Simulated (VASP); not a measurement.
Computed with LDA (Ceperley-Alder, Perdew-Zunger), VASP's LDA PAW potentials (set 64) (plane waves; VASP).

VASP input:

### KPOINTS_OPT
```
k-points along high-symmetry lines
15
Line-mode
Reciprocal
  0.000000   0.000000   0.000000 ! GAMMA
  0.500000   0.500000   0.000000 ! S

  0.000000   0.000000   0.000000 ! GAMMA
  0.000000   0.000000   0.500000 ! Z

  0.000000   0.000000   0.000000 ! GAMMA
  0.500000   0.000000   0.000000 ! X

  0.000000   0.000000   0.000000 ! GAMMA
  0.000000   0.500000   0.000000 ! Y

  0.000000   0.000000   0.000000 ! GAMMA
  0.500000   0.000000   0.500000 ! U

  0.000000   0.000000   0.000000 ! GAMMA
  0.000000   0.500000   0.500000 ! T

  0.500000   0.500000   0.000000 ! S
  0.500000   0.500000   0.500000 ! R

  0.000000   0.000000   0.500000 ! Z
  0.500000   0.500000   0.500000 ! R
```

File KPOINTS:
```
Regular mesh
0
gamma
 4 6 6
```

File POSCAR:
```
Si
1
    5.2154767434     0.0000000000     0.0000000000
    0.0000000000     3.7136546322     0.0000000000
    0.0000000000     0.0000000000     3.9077923060
Si
4
Direct
  0.0045127950   0.0000000000   0.0000000000
  0.2454872050   0.0000000000   0.5000000000
  0.5045127950   0.5000000000   0.5000000000
  0.7454872050   0.5000000000   0.0000000000
```

**INCAR**
```
SYSTEM = Si
PREC = Accurate; ENCUT = 400; LREAL = .FALSE.
LASPH = .TRUE.
EDIFF = 1E-6; NELM = 100; ALGO = Normal
ISMEAR = 0; SIGMA = 0.05
ISIF = 2
LWAVE = .TRUE.; LCHARG = .FALSE.; LORBIT = 11
```

POTCAR, in this order: Si (LDA.64 set). Program: vasp_std.

Output

### OUTCAR
```
 ion  position               nearest neighbor table
   1  0.005  0.000  0.000-   4 2.30   4 2.30   2 2.32   2 2.32
   2  0.245  0.000  0.500-   3 2.30   3 2.30   1 2.32   1 2.32
   3  0.505  0.500  0.500-   2 2.30   2 2.30   4 2.32   4 2.32
   4  0.745  0.500  0.000-   1 2.30   1 2.30   3 2.32   3 2.32
  LATTYP: Found a simple orthorhombic cell.
 ALAT       =     3.7136546322
 B/A-ratio  =     1.0522767174
 C/A-ratio  =     1.4044054334
 Subroutine PRICEL returns following result:
  LATTYP: Found a body centered orthorhombic cell.
 ALAT       =     3.7136546322
 B/A-ratio  =     1.0522767174
 C/A-ratio  =     1.4044054334
 Subroutine GETGRP returns: Found  8 space group operations
The static configuration has the point symmetry C_2v.
 The point group associated with its full space group is D_2h.
The dynamic configuration has the point symmetry C_2v.
 Subroutine INISYM returns: Found  8 space group operations
 Subroutine IBZKPT returns following result:
 Found     48 irreducible k-points:

 Following reciprocal coordinates:
            Coordinates               Weight
  0.000000  0.000000  0.000000      1.000000
  0.250000  0.000000  0.000000      2.000000
  0.500000  0.000000  0.000000      1.000000
  0.000000  0.166667  0.000000      2.000000
  0.250000  0.166667  0.000000      4.000000
  0.500000  0.166667  0.000000      2.000000
  0.000000  0.333333  0.000000      2.000000
  0.250000  0.333333  0.000000      4.000000
  0.500000  0.333333  0.000000      2.000000
  0.000000  0.500000  0.000000      1.000000
  0.250000  0.500000  0.000000      2.000000
  0.500000  0.500000  0.000000      1.000000
  0.000000  0.000000  0.166667      2.000000
  0.250000  0.000000  0.166667      4.000000
  0.500000  0.000000  0.166667      2.000000
  0.000000  0.166667  0.166667      4.000000
...
```

OSZICAR:
```
       N       E                     dE             d eps       ncg     rms          rms(c)
DAV:   1     0.225666728878E+02    0.22567E+02   -0.52229E+03  1152   0.863E+02
DAV:   2    -0.223432693404E+02   -0.44910E+02   -0.41155E+02  1544   0.130E+02
DAV:   3    -0.243031257459E+02   -0.19599E+01   -0.19324E+01  1480   0.271E+01
DAV:   4    -0.243340178470E+02   -0.30892E-01   -0.30863E-01  1408   0.424E+00
DAV:   5    -0.243347599781E+02   -0.74213E-03   -0.74195E-03  1468   0.568E-01    0.760E+00
DAV:   6    -0.239044003642E+02    0.43036E+00   -0.23638E-01  1328   0.271E+00    0.459E+00
DAV:   7    -0.237251706648E+02    0.17923E+00   -0.42181E-01  1264   0.362E+00    0.430E-01
DAV:   8    -0.237246112064E+02    0.55946E-03   -0.37662E-02  1356   0.131E+00    0.196E-01
DAV:   9    -0.237237098422E+02    0.90136E-03   -0.25844E-03  1312   0.338E-01    0.960E-02
DAV:  10    -0.237237358425E+02   -0.26000E-04   -0.17701E-04  1432   0.949E-02    0.415E-02
DAV:  11    -0.237237465159E+02   -0.10673E-04   -0.20140E-05  1376   0.305E-02    0.105E-02
DAV:  12    -0.237237424838E+02    0.40321E-05   -0.12228E-05  1356   0.229E-02    0.684E-03
DAV:  13    -0.237237426290E+02   -0.14522E-06   -0.95236E-07   740   0.695E-03
   1 F= -.23723743E+02 E0= -.23723376E+02  d E =-.733168E-03
       N       E                     dE             ncg
       N       E                     dE             ncg
       N       E                     dE             ncg
```

OUTCAR:
```
------------------------ aborting loop because EDIFF is reached ----------------------------------------
  FORCE on cell =-STRESS in cart. coord.  units (eV):
  Direction    XX          YY          ZZ          XY          YZ          ZX
  --------------------------------------------------------------------------------------
  Total        2.5677672      3.2241515      0.0129062      0.0000000      0.0000000      0.0000000
  in kB       54.3549670     68.2494298      0.2732017      0.0000000      0.0000000      0.0000000
  external PRESSURE =      40.9591995 kB  Pullay stress =       0.0000000 kB
  volume of cell :       75.69
      direct lattice vectors                 reciprocal lattice vectors
     5.215476743  0.000000000  0.000000000     0.191737026  0.000000000  0.000000000
     0.000000000  3.713654632  0.000000000     0.000000000  0.269276521  0.000000000
     0.000000000  0.000000000  3.907792306     0.000000000  0.000000000  0.255898963
 POSITION                                       TOTAL-FORCE (eV/Angst)
 -----------------------------------------------------------------------------------
      0.02354      0.00000      0.00000        -0.002398     -0.000000      0.000000
      1.28033      0.00000      1.95390         0.002398      0.000000     -0.000000
      2.63127      1.85683      1.95390        -0.002398     -0.000000      0.000000
      3.88807      1.85683      0.00000         0.002398     -0.000000     -0.000000
 -----------------------------------------------------------------------------------
    total drift:                               -0.000000     -0.000000      0.000000
  FREE ENERGIE OF THE ION-ELECTRON SYSTEM (eV)
  ---------------------------------------------------
  free  energy   TOTEN  =       -23.7237426290 eV

  energy  without entropy=      -23.7230094609  energy(sigma->0) =      -23.72337604

 total charge

# of ion       s       p       d       tot
------------------------------------------
    1        0.760   0.983   0.000   1.743
    2        0.760   0.983   0.000   1.743
    3        0.760   0.983   0.000   1.743
    4        0.760   0.983   0.000   1.743
--------------------------------------------------
tot          3.040   3.933   0.000   6.973
```
(Selected blocks of OUTCAR.)

The compound is Si in the diamond structure. This cell is a film held at an in-plane strain of -3 % and -3 %. The k-mesh is coarse (spacing up to 0.30 per Å, 2π included), so the numbers may not be converged in it.
